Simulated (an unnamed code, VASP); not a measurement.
# Hf2BAsCO2 (honeycomb BAs under Hf2CO2 MXene, AB) in two plane-wave programs, part 2 of 2

One calculation is typed for both programs; each brings its own data sets. How far apart do they land? Of the first pair: The structure shown is the start of the unnamed-code relaxation below; VASP solves that cell, so the two are compared at the walk's first step.

VASP 6.6.1 and the unnamed code.

So far: Starting point; the unnamed code: relaxation, PBE with D3(BJ).

## (3) VASP: single point, PBE with D3(BJ), start cell, pair 1

Level of this step: PBE with D3(BJ); plane waves and PAW (As, B, O, Hf_pv, C) (VASP).

The same cell, functional, mesh and smearing now go to VASP, with its own data sets.

Lines of VASP's logs that name or quote its potential files are left out.

Contents of INCAR:

```
SYSTEM = Hf2BAsCO2
PREC = Accurate
ENCUT = 520
EDIFF = 1E-06
NELM = 120
ISMEAR = -1
SIGMA = 0.05
LREAL = .FALSE.
ALGO = Normal
GGA = PE
IVDW = 12
NBANDS = 29
LASPH = .TRUE.
LORBIT = 11
LWAVE = .FALSE.
LCHARG = .FALSE.
ISIF = 2
LDIPOL = .TRUE.
IDIPOL = 3
DIPOL = 0.5 0.5 0.499
LVHAR = .TRUE.
GGA_COMPAT = .FALSE.
EFERMI = MIDGAP
NELMDL = -8
KPAR = 2
```

Contents of POSCAR:

```
Hf2BAsCO2
1.0
    3.3395000000      0.0000000000      0.0000000000
   -1.6697500000      2.8920920000      0.0000000000
    0.0000000000      0.0000000000     46.8029470000
As B O Hf C
1 1 2 2 1
Direct
    0.6666667243      0.3333334486      0.4155721220
    0.3333332757      0.6666665514      0.4155721220
    0.6666667243      0.3333334486      0.4786023410
    0.0000000000      0.0000000000      0.5844278780
    0.0000000000      0.0000000000      0.5037871226
    0.6666667243      0.3333334486      0.5592430964
    0.3333332757      0.6666665514      0.5315150988
```

Contents of KPOINTS:

```
Automatic mesh
0
Gamma
12 12 1
0 0 0
```

The projector-augmented-wave data sets are As, B, O, Hf_pv and C (PBE family, release 64).

Started as:

```console
$ mpirun -np 2 vasp_std
```

Numbers of over 12 decimals in the logs are rounded to 6 here.

Output:

```text
[banner, memory and clock lines left out]
running    2 mpi-ranks, on    1 nodes
 distrk:  each k-point on    1 cores,    2 groups
 distr:  one band on    1 cores,    1 groups

 POSCAR found type information on POSCAR AsB O HfC
 POSCAR found :  5 types and       7 ions
 LDA part: xc-table for (Slater+PW92), standard interpolation
 POSCAR, INCAR and KPOINTS ok, starting setup
 FFT: planning ... GRIDC
 FFT: planning ... GRID_SOFT
 FFT: planning ... GRID
 WAVECAR not read
 entering main loop
       N       E                     dE             d eps       ncg     rms          rms(c)
DAV:   1     0.307900140715E+03    0.30790E+03   -0.19618E+04  1390   0.115E+03
DAV:   2    -0.177181279001E+02   -0.32562E+03   -0.31641E+03  1564   0.248E+02
DAV:   3    -0.676776323033E+02   -0.49960E+02   -0.49445E+02  1280   0.951E+01
DAV:   4    -0.697290330115E+02   -0.20514E+01   -0.20430E+01  1455   0.207E+01
DAV:   5    -0.697778933073E+02   -0.48860E-01   -0.48802E-01  1458   0.295E+00
DAV:   6    -0.697793989548E+02   -0.15056E-02   -0.15049E-02  1500   0.527E-01
DAV:   7    -0.697794772041E+02   -0.78249E-04   -0.78222E-04  1487   0.994E-02
DAV:   8    -0.697794821516E+02   -0.49475E-05   -0.49466E-05  1492   0.243E-02    0.675E+01
DAV:   9    -0.607235206549E+02    0.90560E+01   -0.57682E+01  1217   0.329E+01    0.567E+01
DAV:  10    -0.615074635550E+02   -0.78394E+00   -0.23644E+01  1394   0.245E+01    0.202E+01
DAV:  11    -0.614178537365E+02    0.89610E-01   -0.22915E+01  1596   0.220E+01    0.753E+00
DAV:  12    -0.616475519035E+02   -0.22970E+00   -0.37625E+01  1644   0.204E+01    0.605E+00
DAV:  13    -0.602054177940E+02    0.14421E+01   -0.15056E+01  1577   0.111E+01    0.362E+00
DAV:  14    -0.601584368464E+02    0.46981E-01   -0.62438E-01  1335   0.368E+00    0.263E+00
[...]
DAV:  25    -0.600965019599E+02   -0.54572E-04   -0.88290E-06  1295   0.168E-02    0.266E-02
DAV:  26    -0.600965546860E+02   -0.52726E-04   -0.52959E-06  1133   0.103E-02    0.196E-02
DAV:  27    -0.600965871562E+02   -0.32470E-04   -0.14402E-06   944   0.575E-03    0.120E-02
DAV:  28    -0.600966061586E+02   -0.19002E-04   -0.64016E-07   912   0.394E-03    0.951E-03
DAV:  29    -0.600966276634E+02   -0.21505E-04   -0.17422E-06  1002   0.809E-03    0.171E-03
DAV:  30    -0.600966317372E+02   -0.40739E-05   -0.28644E-07   776   0.300E-03    0.165E-03
DAV:  31    -0.600966372645E+02   -0.55273E-05   -0.20891E-07   756   0.244E-03    0.290E-03
DAV:  32    -0.600966381335E+02   -0.86896E-06   -0.84995E-08   746   0.162E-03
   1 F= -.61489181E+02 E0= -.61484353E+02  d E =-.965726E-02
```

Hardware: 2 MPI ranks of Intel Xeon 6975P-C (Granite Rapids), shared host.

Parts of OUTCAR (step 3):

```text
ion  position               nearest neighbor table
   1  0.667  0.333  0.416-   2 1.93   2 1.93   2 1.93
   2  0.333  0.667  0.416-   1 1.93   1 1.93   1 1.93
   3  0.667  0.333  0.479-   5 2.26   5 2.26   5 2.26
   4  0.000  0.000  0.584-   6 2.26   6 2.26   6 2.26
   5  0.000  0.000  0.504-   3 2.26   3 2.26   3 2.26   7 2.32   7 2.32   7 2.32   6 3.23   6 3.23
                             6 3.23
   6  0.667  0.333  0.559-   4 2.26   4 2.26   4 2.26   7 2.32   7 2.32   7 2.32   5 3.23   5 3.23
                             5 3.23
   7  0.333  0.667  0.532-   5 2.32   5 2.32   5 2.32   6 2.32   6 2.32   6 2.32

  LATTYP: Found a hexagonal cell.
 ALAT       =     3.3395000000
 C/A-ratio  =    14.0149564306

 Subroutine GETGRP returns: Found  6 space group operations
 (whereof  6 operations were pure point group operations)

The static configuration has the point symmetry C_3v.

 Found     19 irreducible k-points:

   k-points           NKPTS =     19   k-points in BZ     NKDIM =     19   number of bands    NBANDS=     29

   dimension x,y,z NGX =    28 NGY =   28 NGZ =  350
   dimension x,y,z NGXF=    56 NGYF=   56 NGZF=  700

   ENCUT  =  520.0 eV  38.22 Ry    6.18 a.u.   6.21  6.21 87.02*2*pi/ulx,y,z

   NELECT =      44.0000    total number of electrons

 k-points in reciprocal lattice and weights: Automatic mesh
   0.00000000  0.00000000  0.00000000       0.007
   0.08333333 -0.00000000  0.00000000       0.042
   0.16666667  0.00000000  0.00000000       0.042
   0.25000000 -0.00000000  0.00000000       0.042
   0.33333333 -0.00000000  0.00000000       0.042
   0.41666667  0.00000000  0.00000000       0.042
   0.50000000 -0.00000000  0.00000000       0.021
   0.08333333  0.08333333  0.00000000       0.042
   0.16666667  0.08333333  0.00000000       0.083
[...]
0.33333333  0.25000000  0.00000000       0.083
   0.33333333  0.33333333  0.00000000       0.014

 dipolmoment           0.000000      0.000000      0.090832 electrons x Angstroem

 average (electrostatic) potential at core
       1 -58.1666       2 -36.4502       3 -78.9213       4 -78.5542       5 -46.5678
       6 -46.4200       7 -57.5244

 E-fermi :  -3.7390

 k-point     1 :       0.0000    0.0000    0.0000
  band No.  band energies     occupation
    ...
     18      -5.0799      2.00000
     19      -5.0087      2.00000
     20      -5.0087      2.00000
     21      -4.7182      2.00000
     22      -4.7182      2.00000
     23      -2.3157      0.00000
     24      -2.3157      0.00000
     25      -1.8299      0.00000
     26      -0.0455      0.00000
     27      -0.0086      0.00000
    ...

 k-point     2 :       0.0833   -0.0000    0.0000
  band No.  band energies     occupation
    ...
     18      -5.6430      2.00000
     19      -5.2286      2.00000
     20      -5.2106      2.00000
     21      -4.9780      2.00000
     22      -4.9080      2.00000
     23      -2.4080      0.00000
     24      -2.0786      0.00000
     25      -1.6857      0.00000
     26      -0.1032      0.00000
     27       0.0771      0.00000
    ...

 k-point     3 :       0.1667    0.0000    0.0000
  band No.  band energies     occupation
    ...
     18      -6.5384      2.00000
     19      -5.9822      2.00000
     20      -5.7353      2.00000
     21      -5.2709      2.00000
     22      -4.9653      2.00000
     23      -2.8030      0.00000
     24      -1.5534      0.00000
     25      -1.2719      0.00000
     26      -0.1085      0.00000
     27       0.2380      0.00000
    ...

 Edisp (eV)   -1.39254

  Total      -7.55820    -7.55820    -4.78156     0.00000     0.00000     0.00000
  in kB     -26.78937   -26.78937   -16.94781     0.00000     0.00000     0.00000
  external pressure =      -23.51 kB  Pullay stress =        0.00 kB

  energy-cutoff  :      520.00
  volume of cell :      452.03
      direct lattice vectors                 reciprocal lattice vectors
     3.339500000  0.000000000  0.000000000     0.299446025  0.172885233  0.000000000
    -1.669750000  2.892092000  0.000000000     0.000000000  0.345770466  0.000000000
     0.000000000  0.000000000 46.802947000     0.000000000  0.000000000  0.021366176

 POSITION                                       TOTAL-FORCE (eV/Angst)
 -----------------------------------------------------------------------------------
      1.66975      0.96403     19.45000         0.000000     -0.000000      0.022333
      0.00000      1.92806     19.45000         0.000000      0.000000     -0.105491
      1.66975      0.96403     22.40000         0.000000      0.000000      2.842344
      0.00000      0.00000     27.35295        -0.000000      0.000000     -3.330736
      0.00000      0.00000     23.57872        -0.000000     -0.000000     -3.472937
      1.66975      0.96403     26.17423        -0.000000      0.000000      4.319563
      0.00000      1.92806     24.87647        -0.000000     -0.000000     -0.275075
 -----------------------------------------------------------------------------------
    total drift:                                0.000000     -0.000408      0.000667

  FREE ENERGIE OF THE ION-ELECTRON SYSTEM (eV)
  ---------------------------------------------------
  free  energy   TOTEN  =       -61.4891814862 eV

  energy  without entropy=      -61.4795242300  energy(sigma->0) =      -61.48435286

 vacuum level on the upper side and lower side of the slab         3.073         1.370

 total charge
# of ion       s       p       d       tot
------------------------------------------
    1        1.173   1.715   0.079   2.967
    2        0.688   1.204   0.000   1.892
    3        1.569   3.375   0.000   4.944
    4        1.570   3.357   0.000   4.927
    5        0.298   6.551   1.448   8.298
    6        0.298   6.552   1.438   8.288
    7        0.861   1.556   0.000   2.418
--------------------------------------------------
tot          6.458  24.309   2.966  33.733

[... 3 further parts left out ...]
```

Harder data sets than Hf_pv exist (the GW ones), and pressures, volumes and forces can shift noticeably with them.

## (4) Comparison

Known differences besides the potentials themselves: the unnamed code cuts the interaction across the vacuum, VASP repeats the sheet with a dipole correction (LDIPOL); the data sets hold 86 valence electrons in the unnamed code (on its default PAW (the set named soft_2) files) and 44 in VASP; the cutoff is 420 eV in the unnamed code and 520 eV in VASP. Total energies have different zeros and are not compared.

Forces (eV/Å; atoms numbered as in POSCAR):

```
atom       unnamed x, y, z          VASP x, y, z
 As1   0.000, 0.000, 0.014   0.000, 0.000, 0.022
  B2  0.000, 0.000, -0.103  0.000, 0.000, -0.105
  O3   0.000, 0.000, 2.722   0.000, 0.000, 2.842
  O4  0.000, 0.000, -3.193  0.000, 0.000, -3.331
 Hf5  0.000, 0.000, -3.435  0.000, 0.000, -3.473
 Hf6   0.000, 0.000, 4.264   0.000, 0.000, 4.320
  C7  0.000, 0.000, -0.268  0.000, 0.000, -0.275
```

The forces differ by 43 meV/Å r.m.s., which is 2.8 % of the r.m.s. force of 1.543 eV/Å (both taken over all components). Where the cell holds vacuum, a pressure given here is an average over it and none of the material.

## (5) the unnamed code: relaxation, PBE with D3(BJ)

This run makes the geometry at which the two programs are then compared.

The structure compared here is the end of the unnamed-code relaxation.

This is the run of step 2 again, met here at its other cell.

## (6) VASP: single point, PBE with D3(BJ), relaxed cell, pair 2

The same cell, functional, mesh and smearing now go to VASP, with its own data sets.

INCAR is that of step 3.

Contents of POSCAR:

```
Hf2BAsCO2
1.0
    3.2974642464      0.0000000000      0.0000000000
   -1.6487321232      2.8556878055      0.0000000000
    0.0000000000      0.0000000000     46.8029467937
As B O Hf C
1 1 2 2 1
Direct
    0.6666666667      0.3333333333      0.4116176947
    0.3333333333      0.6666666667      0.4117349539
    0.6666666667      0.3333333333      0.4841874100
    0.0000000000      0.0000000000      0.5820046649
    0.0000000000      0.0000000000      0.5037844104
    0.6666666667      0.3333333333      0.5623392909
    0.3333333333      0.6666666667      0.5330513712
```

KPOINTS is that of step 3.

Started as:

```console
$ mpirun -np 2 vasp_std
```

Output:

```text
[... set-up lines as in an earlier step ...]
 entering main loop
       N       E                     dE             d eps       ncg     rms          rms(c)
DAV:   1     0.320614026668E+03    0.32061E+03   -0.19515E+04  1406   0.114E+03
DAV:   2    -0.195452516165E+02   -0.34016E+03   -0.32932E+03  1575   0.252E+02
DAV:   3    -0.693741157668E+02   -0.49829E+02   -0.49408E+02  1275   0.967E+01
DAV:   4    -0.713059258865E+02   -0.19318E+01   -0.19244E+01  1469   0.205E+01
[...]
DAV:  28    -0.611752237352E+02   -0.23765E-05   -0.36329E-08   766   0.782E-04    0.479E-04
DAV:  29    -0.611752253308E+02   -0.15955E-05   -0.34875E-08   807   0.512E-04    0.895E-04
DAV:  30    -0.611752260384E+02   -0.70769E-06   -0.83360E-09   726   0.358E-04
   1 F= -.62573845E+02 E0= -.62573596E+02  d E =-.496955E-03
```

From OUTCAR (step 6):

```text
 Edisp (eV)   -1.39862

  Total      -0.64261    -0.64261    -0.61942     0.00000     0.00000     0.00000
  in kB      -2.33610    -2.33610    -2.25181     0.00000     0.00000     0.00000
  external pressure =       -2.31 kB  Pullay stress =        0.00 kB

 POSITION                                       TOTAL-FORCE (eV/Angst)
 -----------------------------------------------------------------------------------
      1.64873      0.95190     19.26492         0.000000     -0.000000      0.000032
     -0.00000      1.90379     19.27041        -0.000000      0.000000      0.000203
      1.64873      0.95190     22.66140         0.000000     -0.000000      0.162137
      0.00000      0.00000     27.23953         0.000000     -0.000000     -0.166577
      0.00000      0.00000     23.57859         0.000000     -0.000000     -0.069230
      1.64873      0.95190     26.31914         0.000000     -0.000000      0.075414
     -0.00000      1.90379     24.94837         0.000000     -0.000000     -0.001979
 -----------------------------------------------------------------------------------
    total drift:                               -0.000000      0.000000     -0.000032

  FREE ENERGIE OF THE ION-ELECTRON SYSTEM (eV)
  ---------------------------------------------------
  free  energy   TOTEN  =       -62.5738445915 eV

  energy  without entropy=      -62.5733476366  energy(sigma->0) =      -62.57359611

[... 1 part as in an earlier step ...]

[... 2 further parts left out ...]
[key lines of the parts left out:]
E-fermi :  -2.4216
```

## (7) Differences

What differs besides the data sets and the points named for the pairs above, as far as they apply: the data sets hold 86 valence electrons in the unnamed code (on its default PAW (the set named soft_2) files) and 44 in VASP. Total energies have different zeros and are not compared.

Both answers:

```
              quantity  unnamed  VASP  difference
gap on the k mesh (eV)   0.416  0.379      +0.037
```

Forces (eV/Å; atoms numbered as in POSCAR):

```
atom      unnamed x, y, z          VASP x, y, z
 As1  0.000, 0.000, 0.000   0.000, 0.000, 0.000
  B2  0.000, 0.000, 0.000   0.000, 0.000, 0.000
  O3  0.000, 0.000, 0.000   0.000, 0.000, 0.162
  O4  0.000, 0.000, 0.000  0.000, 0.000, -0.167
 Hf5  0.000, 0.000, 0.000  0.000, 0.000, -0.069
 Hf6  0.000, 0.000, 0.000   0.000, 0.000, 0.075
  C7  0.000, 0.000, 0.000  0.000, 0.000, -0.002
```

The forces differ by 56 meV/Å r.m.s., where the r.m.s. force is 0.000 eV/Å in the unnamed code and 0.055 eV/Å in VASP: the atoms lie near their places of rest in the unnamed code, so a percentage would say little (all taken over all components). A gap on the mesh is an upper bound, since the band edges may lie between its points; neither run holds spin-orbit coupling, which can move the band edges of a compound of Hf. Where the cell holds vacuum, a pressure given here is an average over it and none of the material.

## (8) What the set-up changes

Further runs change the set-up of one program: the unnamed code's method, potentials or start, or VASP's data sets, cutoff or form of LDA. The table gives the unnamed code less VASP for each quantity, since a change that brings one quantity closer may part another.

```
                                                                       run  r.m.s. force difference (meV/Å)  gap on the k mesh (eV)
                                                                  as above                               56                   0.037
VASP with the data sets As_sv_GW, B, O, Hf_sv and C and a cutoff of 540 eV                               33                   0.026
```

## (9) What came out

- r.m.s. force difference (single point, PBE with D3(BJ), start cell, pair 1): 2.8 % of the r.m.s. force
- r.m.s. force difference (single point, PBE with D3(BJ), relaxed cell, pair 2): 56 meV/Å

**Reading.** The r.m.s. force difference is 56 meV/Å (single point, PBE with D3(BJ), relaxed cell, pair 2), beyond the 12 meV/Å picked in this series as the mark of a large difference. The data sets hold unlike numbers of valence electrons (86 in the unnamed code and 44 in VASP), so part of the differences may come from the potentials. Single point, PBE with D3(BJ), relaxed cell, pair 2, VASP with the data sets As_sv_GW, B, O, Hf_sv and C and a cutoff of 540 eV: r.m.s. force difference goes from 56 to 33 meV/Å; the difference in gap on the k mesh goes from 0.037 to 0.026 eV. Such differences can come from data sets, numerical settings and the points named under the comparisons, not from the functional's error against experiment.

[Lines on the potential files, build, host, timing and source positions are cut from VASP's logs without a mark.]

[Logs are printed without paths, hosts, clocks, repeated set-up lines and the standing remarks that a program may print on its own settings, such as how far it seeks lower states.]

[Hosts, paths, dates, database ids (printed as entryN), source tags and the programs' standing remarks are cut or masked in the printed files.]

[VASP runs that did not converge can be left out without a line of their own.]
